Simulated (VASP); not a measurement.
Method: PBEsol GGA, VASP's PBE PAW potentials (set 64) (plane waves; VASP).

VASP ran on this input.

KPOINTS:
```
Regular mesh
0
Gamma
2 2 2
```

### POSCAR
```
InBi
1
    0.0000000000     3.3984280000     3.3984280000
    3.3984280000     0.0000000000     3.3984280000
    3.3984280000     3.3984280000     0.0000000000
In Bi
1 1
Direct
  0.0000000000   0.0000000000   0.0000000000
  0.2500000000   0.2500000000   0.2500000000
```

**INCAR**
```
SIGMA = 0.1
NELM = 100
LASPH = T
EDIFF = 1E-6   ! SCF stop (eV)
LCHARG = F
SYSTEM = InBi
ISMEAR = 0   ! Gaussian
ISIF = 2   ! forces and stress, cell fixed
LREAL = F   ! projection in real space or not
ENCUT = 300
LMAXMIX = 4   ! l cut-off of mixed one-centre charges
GGA = PS   ! PBEsol
LWAVE = F
ALGO = Normal
PREC = Accurate
```

POTCAR, in this order: In_d Bi_d (PBE.64 set). Program: vasp_std.

At this cut-off the stress carries a Pulay error, which pulls relaxed volumes low. Gaps are read on the run's mesh, which can miss a band edge. Unless said otherwise, spin-orbit coupling is left out, though it shifts the bands of the heavy elements here.

### Question
Estimate the energy per atom (σ→0), pressure, band gap (on the k-mesh).

### Answer

* **energy per atom (σ→0)**: -2.773 eV/atom
* **band gap (on the k-mesh)**: none (metal, semimetal or under 0.01 eV)
* **pressure**: 4.16 GPa

**OSZICAR**
```
...
DAV:   7    -0.555782288790E+01    0.15315E-01   -0.38039E-02   166   0.189E+00    0.377E-01
DAV:   8    -0.555856384292E+01   -0.74096E-03   -0.47165E-03   118   0.701E-01    0.126E-01
DAV:   9    -0.555938902160E+01   -0.82518E-03   -0.74613E-04   128   0.196E-01    0.421E-02
DAV:  10    -0.555959484725E+01   -0.20583E-03   -0.22363E-04   114   0.114E-01    0.119E-02
DAV:  11    -0.555961121304E+01   -0.16366E-04   -0.17345E-05    90   0.242E-02    0.443E-03
DAV:  12    -0.555961432470E+01   -0.31117E-05   -0.55963E-06    86   0.149E-02    0.126E-03
DAV:  13    -0.555961451627E+01   -0.19158E-06   -0.24735E-07    74   0.504E-03
   1 F= -.55596145E+01 E0= -.55454516E+01  d E =-.283259E-01
```

The structure comes from a computed database's InBi entry (F-43m); how it stands against other phases isn't given here. The cell was not relaxed at this level. The k-mesh is coarse (spacing up to 0.80 per Å, 2π included), so the numbers may not be converged in it. The run is one of a series of settings (KPOINTS 2×2×2 Γ-centred mesh against the base run), some of them coarse on purpose.
